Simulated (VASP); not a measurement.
A run of VASP 6.6.1:

INCAR

```
  PREC = Accurate
  ENCUT = 520
  EDIFF = 1E-6
  ISMEAR = -1
  SIGMA = 0.03
  LREAL = False
  LASPH = True
  NELM = 100
  ALGO = Fast
  ISIF = 2
  LWAVE = False
  LCHARG = False
  LDIPOL = True
  IDIPOL = 3
  DIPOL = 0.5 0.5 0.500
  GGA = PE
  NBANDS = 21
```

The input KPOINTS:

```
Automatic mesh
0
Gamma
  15 15 1
```

POSCAR

```
SnF2
1.0
    3.6440314686      0.0000000000      0.0000000000
   -1.8220157343      3.1558238240      0.0000000000
    0.0000000000      0.0000000000     18.5439000000
Sn F
1 2
Direct
    0.0000000000      0.0000000000      0.5000000000
    0.3333333333      0.6666666667      0.5685905423
    0.3333333333      0.6666666667      0.4314094577
```

Potentials or basis: VASP PAW PBE potentials, release 64 (Sn_d, F).

Launch:

```sh
$ cat potpaw_PBE.64/Sn_d/POTCAR potpaw_PBE.64/F/POTCAR > POTCAR
$ mpirun -np 1 vasp_std > vasp.out
```

Hardware: 1 thread of Intel(R) Xeon(R) 6975P-C (Granite Rapids), with other jobs on the host.

**Question.** How long does it take, and how much memory?

**Answer.** Wall time 98 s on 1 thread of Intel(R) Xeon(R) 6975P-C (Granite Rapids) (shared host), peak memory 0.37 GiB. Counts: scf iterations 19, k points 27.
